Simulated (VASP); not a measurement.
Output of a VASP run:

File OSZICAR:
```
       N       E                     dE             d eps       ncg     rms          rms(c)
DAV:   1     0.796527206065E+02    0.79653E+02   -0.58057E+03   646   0.112E+03
DAV:   2    -0.674417916669E+00   -0.80327E+02   -0.75794E+02   952   0.297E+02
DAV:   3    -0.721049049185E+01   -0.65361E+01   -0.64612E+01  1048   0.690E+01
DAV:   4    -0.730702158278E+01   -0.96531E-01   -0.96374E-01  1006   0.741E+00
DAV:   5    -0.730896547152E+01   -0.19439E-02   -0.19432E-02  1035   0.935E-01    0.151E+01
DAV:   6    -0.705644921773E+01    0.25252E+00   -0.78485E-01  1028   0.532E+00    0.104E+01
DAV:   7    -0.707291017911E+01   -0.16461E-01   -0.16734E-01  1105   0.280E+00    0.281E+00
DAV:   8    -0.707252544511E+01    0.38473E-03   -0.26338E-02  1011   0.111E+00    0.973E-02
DAV:   9    -0.707279816497E+01   -0.27272E-03   -0.73689E-04   841   0.240E-01    0.104E-01
DAV:  10    -0.707302902508E+01   -0.23086E-03   -0.33285E-04   820   0.138E-01    0.594E-02
DAV:  11    -0.707302476110E+01    0.42640E-05   -0.48144E-05  1046   0.519E-02    0.171E-02
DAV:  12    -0.707302546199E+01   -0.70088E-06   -0.22998E-06   800   0.125E-02    0.145E-02
DAV:  13    -0.707302554297E+01   -0.80988E-07   -0.52900E-07  1046   0.652E-03
   1 F= -.70730255E+01 E0= -.70730255E+01  d E =-.381279E-11
```

### OUTCAR
```
------------------------ aborting loop because EDIFF is reached ----------------------------------------
  FORCE on cell =-STRESS in cart. coord.  units (eV):
  Direction    XX          YY          ZZ          XY          YZ          ZX
  --------------------------------------------------------------------------------------
  Total       -0.0002594     -0.0002594     -0.0002594     -0.0000000     -0.0000000      0.0000000
  in kB       -0.0085334     -0.0085334     -0.0085334     -0.0000000     -0.0000000      0.0000000
  external PRESSURE =      -0.0085334 kB  Pullay stress =       0.0000000 kB
  volume of cell :       48.70
      direct lattice vectors                 reciprocal lattice vectors
     0.000000000  2.898523284  2.898523284    -0.172501633  0.172501633  0.172501633
     2.898523284  0.000000000  2.898523284     0.172501633 -0.172501633  0.172501633
     2.898523284  2.898523284  0.000000000     0.172501633  0.172501633 -0.172501633
  FREE ENERGIE OF THE ION-ELECTRON SYSTEM (eV)
  ---------------------------------------------------
  free  energy   TOTEN  =        -7.0730255430 eV

  energy  without entropy=       -7.0730255430  energy(sigma->0) =       -7.07302554
```
(Selected blocks of OUTCAR.)

### POSCAR
```
EuS
1
    0.0000000000     2.8985232836     2.8985232836
    2.8985232836     0.0000000000     2.8985232836
    2.8985232836     2.8985232836     0.0000000000
Eu S
1 1
Direct
  0.0000000000   0.0000000000   0.0000000000
  0.5000000000   0.5000000000   0.5000000000
```

Problem. Write an INCAR and KPOINTS that could have produced this output.

Solution. One answer among several that fit: the input of the run itself, vdW-DF-cx, plane waves, VASP's PBE PAW potentials (set 64).

KPOINTS:
```
Automatic mesh
0
Gamma
8 8 8
0 0 0
```

### INCAR
```
SYSTEM=EuS
PREC=Accurate; ENCUT=520; LREAL=.False.
LASPH=.True.
EDIFF=1E-7; NELM=100; ALGO=Normal
LMAXMIX=6
ISMEAR=0; SIGMA=0.05
GGA=CX; LUSE_VDW=.True.; AGGAC=0.0
ISIF=2
LWAVE=.False.; LCHARG=.False.
```

POTCAR, in this order: Eu_2 S (PBE.64 set). Program: vasp_std.

The 4f electrons are frozen in the core of the lanthanide potential, so 4f levels, which can set the real gap, and their magnetism are missing.

The compound is EuS in the rock salt structure. It was relaxed first, which changed the volume by -8 %.
